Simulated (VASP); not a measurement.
The system is Na3AlO3.

```
CELL_PARAMETERS angstrom
3.25369 0.00000 0.00000
0.00000 3.29608 0.00000
0.00000 0.00000 8.09977
ATOMIC_POSITIONS crystal
Na 0.00000 0.00000 0.00000
Na 0.50000 0.50000 0.26700
Na 0.50000 0.50000 0.73300
Al 0.00000 0.00000 0.50000
O 0.50000 0.50000 0.00000
O 0.00000 0.00000 0.32630
O 0.00000 0.00000 0.67370
```

The cell was built by a generator and needn't be a form met in nature.

| Quantity | Value |
| --- | --- |
| Program | VASP 6.6.1 |
| Task | relaxation of cell and atoms |
| Functional | PBE |
| Potentials or basis | VASP PAW PBE potentials, release 64 (Na_pv, Al, O) |
| Cutoff | 520 eV |
| k mesh | 4 × 4 × 2 |
| Occupations | gaussian, width 0.15 eV |
| Spin | no spin polarisation |

At the start: pressure 38.2 GPa; volume 12.41 Å³/atom.

Q: How do energy, volume and symmetry change on relaxing?

A: Over 17 steps the energy falls by 606.8 meV/atom and the volume is 15.04 Å³/atom (+21.2 %); space group P4/mmm (No. 123, to 0.05 Å).

Step by step:
| step | energy change (eV) | largest force (eV/Å) | pressure (GPa) | volume (Å³) |
| --- | --- | --- | --- | --- |
| 1 | 0.0000 | 16.5025 | 38.23 | 86.87 |
| 2 | 12.0706 | 0.4416 | -4.16 | 125.93 |
| 3 | 4.0130 | 1.4871 | -10.28 | 124.49 |
| 4 | 2.9415 | 2.0646 | -9.14 | 118.47 |
| 5 | -0.9408 | 4.2960 | -6.11 | 102.36 |
| 6 | -3.0461 | 3.6019 | -0.07 | 94.54 |
| 7 | -3.5128 | 1.2212 | 6.29 | 90.68 |
| 8 | -3.5133 | 1.0603 | 7.53 | 90.49 |
| 9 | -3.5135 | 1.1303 | 7.41 | 90.56 |
| 10 | -3.8786 | 1.1049 | 2.46 | 97.48 |
| 11 | -4.0485 | 1.0774 | -1.63 | 105.86 |
| 12 | -4.0544 | 1.0743 | -2.80 | 107.63 |
| 13 | -4.0728 | 1.3844 | 1.65 | 106.80 |
| 14 | -4.1151 | 0.3570 | -0.13 | 107.16 |
| 15 | -4.1820 | 0.2284 | -0.29 | 106.62 |
| 16 | -4.2460 | 0.1357 | -0.65 | 105.04 |
| 17 | -4.2473 | 0.0639 | -0.43 | 105.27 |

Final structure:
```
Na Al O
1.0
     3.34780    0.00000    0.00000
     0.00000    3.36465    0.00000
     0.00000    0.00000    9.34533
Na Al O
3 1 3
Direct
  0.00000 0.00000 0.00000
  0.50000 0.50000 0.23911
  0.50000 0.50000 0.76089
  0.00000 0.00000 0.50000
  0.50000 0.50000 0.00000
  0.00000 0.00000 0.32102
  0.00000 0.00000 0.67898
```

Caveat: the k mesh is coarse (spacing up to 0.48 Å⁻¹), so the values aren't converged; the volume moved by over 15 % at a fixed basis, so the end points are rough; the relaxation stopped at a loose force limit of 0.08 eV/Å, so its end isn't a converged minimum.

Run time: the PBE cell relaxation behind this (7 atoms in its input) needed 1.8 min of wall time on 4 MPI ranks of AMD EPYC 7R13 (Zen 3). Command: `mpirun -np 4 vasp_std > vasp.out`. The host was shared, so the time is rough.
